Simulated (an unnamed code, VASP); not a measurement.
# AlN: VASP beside the unnamed code, part 2 of 2

One calculation is typed for both programs; each brings its own data sets. How far apart do they land? The cell is taken from a series of runs on this material, whose earlier steps may have relaxed, scaled, displaced or heated it; both programs get it as it stands.

VASP 6.6.1 and the unnamed code.

So far. Step 2 (unnamed code: single point, HSE06): The run ends at a pressure of 8.58 GPa, with forces up to 0.035 eV/Å.

### 3. VASP: single point, HSE06

Level of this step: HSE06; plane waves and PAW (Al, N) (VASP).

The same cell, functional, mesh and smearing now go to VASP, with its own data sets.

Lines of VASP's logs that name or quote its potential files are left out.

The run reads the wave functions of an earlier VASP run, which isn't shown here.

INCAR reads:

```
SYSTEM = AlN
PREC = Accurate
ENCUT = 520
EDIFF = 1E-06
NELM = 100
ISMEAR = -1
SIGMA = 0.02
LREAL = .FALSE.
ALGO = Normal
LHFCALC = .TRUE.
AEXX = 0.25
GGA = PE
HFSCREEN = 0.208
LASPH = .TRUE.
NBANDS = 14
PRECFOCK = Fast
LORBIT = 11
LWAVE = .FALSE.
LCHARG = .FALSE.
KPAR = 8
ISIF = 2
```

POSCAR reads:

```
AlN
1.0
    3.0200736600      0.0000000000      0.0000000000
   -1.5100368300      2.6154605109      0.0000000000
    0.0000000000      0.0000000000      5.0676669103
Al N
2 2
Direct
    0.3333333333      0.6666666667      0.9965822712
    0.6666666667      0.3333333333      0.4965822712
    0.6666666667      0.3333333333      0.1233557288
    0.3333333333      0.6666666667      0.6233557288
```

KPOINTS reads:

```
Automatic mesh
0
Gamma
7 7 4
0 0 0
```

The projector-augmented-wave data sets are Al and N (PBE family, release 64).

Run with:

```sh
$ mpirun -np 8 vasp_std
```

Numbers of over 12 decimals in the logs are rounded to 6 here.

Output:

```text
[banner, memory and clock lines left out]
running    8 mpi-ranks, on    1 nodes
 distrk:  each k-point on    1 cores,    8 groups
 distr:  one band on    1 cores,    1 groups

 POSCAR found type information on POSCAR AlN
 POSCAR found :  2 types and       4 ions
|                                                                             |
|           W    W    AA    RRRRR   N    N  II  N    N   GGGG   !!!           |
|           W    W   A  A   R    R  NN   N  II  NN   N  G    G  !!!           |
|           W    W  A    A  R    R  N N  N  II  N N  N  G       !!!           |
|           W WW W  AAAAAA  RRRRR   N  N N  II  N  N N  G  GGG   !            |
|           WW  WW  A    A  R   R   N   NN  II  N   NN  G    G                |
|           W    W  A    A  R    R  N    N  II  N    N   GGGG   !!!           |
|                                                                             |
|     For optimal performance we recommend to set                             |
|       NCORE = 2 up to number-of-cores-per-socket                            |
|     NCORE specifies how many cores store one orbital (NPAR=cpu/NCORE).      |
|     This setting can greatly improve the performance of VASP for DFT.       |
|     The default, NCORE=1 might be grossly inefficient on modern             |
|     multi-core architectures or massively parallel machines. Do your        |
|     Unfortunately you need to use the default for GW and RPA                |
|     calculations (for HF NCORE is supported but not extensively tested      |
|     yet).                                                                   |
|                                                                             |

 LDA part: xc-table for (Slater+PW92), standard interpolation
 found WAVECAR, reading the header
 POSCAR, INCAR and KPOINTS ok, starting setup
 FFT: planning ... GRIDC
 FFT: planning ... GRID_SOFT
 FFT: planning ... GRID
 reading WAVECAR
 the WAVECAR file was read successfully
 initial charge from wavefunction
 entering main loop
       N       E                     dE             d eps       ncg     rms          rms(c)
DAV:   1    -0.347902442510E+02   -0.34790E+02   -0.91841E-01   966   0.677E+00    0.129E+01
DAV:   2    -0.347959909091E+02   -0.57467E-02   -0.13567E-02   878   0.938E-01    0.839E+00
DAV:   3    -0.347948824870E+02    0.11084E-02   -0.29435E-04   864   0.164E-01    0.503E+00
DAV:   4    -0.347944731412E+02    0.40935E-03   -0.11713E-04   858   0.815E-02    0.296E+00
DAV:   5    -0.347943461680E+02    0.12697E-03   -0.34001E-05   870   0.446E-02    0.171E+00
DAV:   6    -0.347943018973E+02    0.44271E-04   -0.94237E-06   960   0.268E-02    0.981E-01
DAV:   7    -0.347942874453E+02    0.14452E-04   -0.35939E-06   840   0.181E-02    0.567E-01
DAV:   8    -0.347942829740E+02    0.44713E-05   -0.10509E-06   534   0.101E-02    0.333E-01
DAV:   9    -0.347942816501E+02    0.13240E-05   -0.61758E-07   480   0.743E-03    0.190E-01
DAV:  10    -0.347942813666E+02    0.28351E-06   -0.19300E-07   450   0.403E-03
   1 F= -.34794281E+02 E0= -.34794281E+02  d E =-.394364E-12
```

OUTCAR, selected parts (step 3):

```text
ion  position               nearest neighbor table
   1  0.333  0.667  0.997-   3 1.86   3 1.86   3 1.86   4 1.89   2 3.08   2 3.08   2 3.08   2 3.08
                             2 3.08   2 3.08
   2  0.667  0.333  0.497-   4 1.86   4 1.86   4 1.86   3 1.89   1 3.08   1 3.08   1 3.08   1 3.08
                             1 3.08   1 3.08
   3  0.667  0.333  0.123-   1 1.86   1 1.86   1 1.86   2 1.89
   4  0.333  0.667  0.623-   2 1.86   2 1.86   2 1.86   1 1.89

  LATTYP: Found a hexagonal cell.
 ALAT       =     3.0200736600
 C/A-ratio  =     1.6779944733

 Subroutine GETGRP returns: Found 12 space group operations
 (whereof  6 operations were pure point group operations)

The static configuration has the point symmetry C_3v.
 The point group associated with its full space group is C_6v.

 Found     24 irreducible k-points:

   k-points           NKPTS =     24   k-points in BZ     NKDIM =    196   number of bands    NBANDS=     14

   dimension x,y,z NGX =    24 NGY =   24 NGZ =   40
   dimension x,y,z NGXF=    48 NGYF=   48 NGZF=   80

   ENCUT  =  520.0 eV  38.22 Ry    6.18 a.u.   5.62  5.62  9.42*2*pi/ulx,y,z

   NELECT =      16.0000    total number of electrons

 k-points in reciprocal lattice and weights: Automatic mesh
   0.00000000  0.00000000  0.00000000       0.005
   0.14285714 -0.00000000  0.00000000       0.031
   0.28571429  0.00000000  0.00000000       0.031
   0.42857143 -0.00000000  0.00000000       0.031
   0.14285714  0.14285714  0.00000000       0.031
   0.28571429  0.14285714  0.00000000       0.061
   0.42857143  0.14285714  0.00000000       0.031
   0.28571429  0.28571429  0.00000000       0.031
   0.00000000  0.00000000  0.25000000       0.010
[...]
0.42857143  0.14285714  0.50000000       0.031
   0.28571429  0.28571429  0.50000000       0.031

  exchange ACFDT corr.  =         0.00000000  see jH, gK, PRB 81, 115126

 average (electrostatic) potential at core
       1 -67.1113       2 -67.1113       3 -54.4026       4 -54.4026

 E-fermi :   6.0228

 k-point     1 :       0.0000    0.0000    0.0000
  band No.  band energies     occupation
    ...
      4       4.9445      2.00000
      5       4.9445      2.00000
      6       5.3305      2.00000
      7       5.5418      2.00000
      8       5.5418      2.00000
      9      11.5067      0.00000
     10      14.6364      0.00000
     11      18.1418      0.00000
     12      19.2403      0.00000
     13      19.2403      0.00000
    ...

 k-point     2 :       0.1429   -0.0000    0.0000
  band No.  band energies     occupation
    ...
      4       3.6875      2.00000
      5       4.4119      2.00000
      6       4.5976      2.00000
      7       5.2389      2.00000
      8       5.4564      2.00000
      9      12.5197      0.00000
     10      15.5846      0.00000
     11      16.8895      0.00000
     12      17.7832      0.00000
     13      20.0704      0.00000
    ...

 k-point     3 :       0.2857    0.0000    0.0000
  band No.  band energies     occupation
    ...
      4       1.3742      2.00000
      5       2.4785      2.00000
      6       3.9923      2.00000
      7       4.8176      2.00000
      8       5.1747      2.00000
      9      13.6247      0.00000
     10      14.3539      0.00000
     11      15.4785      0.00000
     12      18.3292      0.00000
     13      19.2901      0.00000
    ...

  Total        3.4760616      3.4760616     -0.5689348      0.0000000     -0.0000000     -0.0000000
  in kB      139.1311187    139.1311187    -22.7719035      0.0000000     -0.0000000     -0.0000000
  external PRESSURE =      85.1634446 kB  Pullay stress =       0.0000000 kB

  energy-cutoff  :      520.00
  volume of cell :       40.03
      direct lattice vectors                 reciprocal lattice vectors
     3.020073660  0.000000000  0.000000000     0.331117752  0.191170923  0.000000000
    -1.510036830  2.615460511  0.000000000     0.000000000  0.382341846  0.000000000
     0.000000000  0.000000000  5.067666910     0.000000000  0.000000000  0.197329465

 POSITION                                       TOTAL-FORCE (eV/Angst)
 -----------------------------------------------------------------------------------
     -0.00000      1.74364      5.05035        -0.000000      0.000000      0.033200
      1.51004      0.87182      2.51651         0.000000      0.000000      0.033200
      1.51004      0.87182      0.62513         0.000000      0.000000     -0.033200
     -0.00000      1.74364      3.15896        -0.000000     -0.000000     -0.033200
 -----------------------------------------------------------------------------------
    total drift:                                0.000000     -0.000000      0.000160

  FREE ENERGIE OF THE ION-ELECTRON SYSTEM (eV)
  ---------------------------------------------------
  free  energy   TOTEN  =       -34.7942813666 eV

  energy  without entropy=      -34.7942813666  energy(sigma->0) =      -34.79428137

 total charge
# of ion       s       p       d       tot
------------------------------------------
    1        0.430   0.482   0.000   0.912
    2        0.430   0.482   0.000   0.912
    3        1.226   2.686   0.000   3.912
    4        1.226   2.686   0.000   3.912
--------------------------------------------------
tot          3.313   6.335   0.000   9.649

[... 3 further parts left out ...]
```

The run ends at a pressure of 8.52 GPa, with forces up to 0.033 eV/Å.

### 4. Differences

Known differences besides the potentials themselves: exact exchange at q = 0 is treated differently, which shows on coarse meshes; VASP keeps PBE cores, the unnamed code makes them for the functional; the cutoff is 600 eV in the unnamed code and 520 eV in VASP; VASP takes a coarser grid for exact exchange (PRECFOCK = Fast). Total energies have different zeros and are not compared.

Both answers:

```
              quantity  unnamed  VASP  difference
        pressure (GPa)    8.58   8.52       +0.06
gap on the k mesh (eV)   5.972  5.965      +0.007
```

The largest component of a force difference here is 2 meV/Å. A gap on the mesh is an upper bound, since the band edges may lie between its points.

### 5. Summary of results

```
difference in gap on the k mesh (single point, HSE06) : 0.0074 eV
```

The difference in gap on the k mesh is 0.0074 eV (single point, HSE06), within the 0.08 eV picked in this series as the mark of a large difference. How closely two codes agree says nothing of how well the functional describes the real material.

[Lines on the potential files, build, host, timing and source positions are cut from VASP's logs without a mark.]

[Logs are printed without paths, hosts, clocks, repeated set-up lines and the standing remarks that a program may print on its own settings, such as how far it seeks lower states.]

[Hosts, paths, dates, database ids (printed as entryN), source tags and the programs' standing remarks are cut or masked in the printed files.]

[VASP runs that did not converge can be left out without a line of their own.]
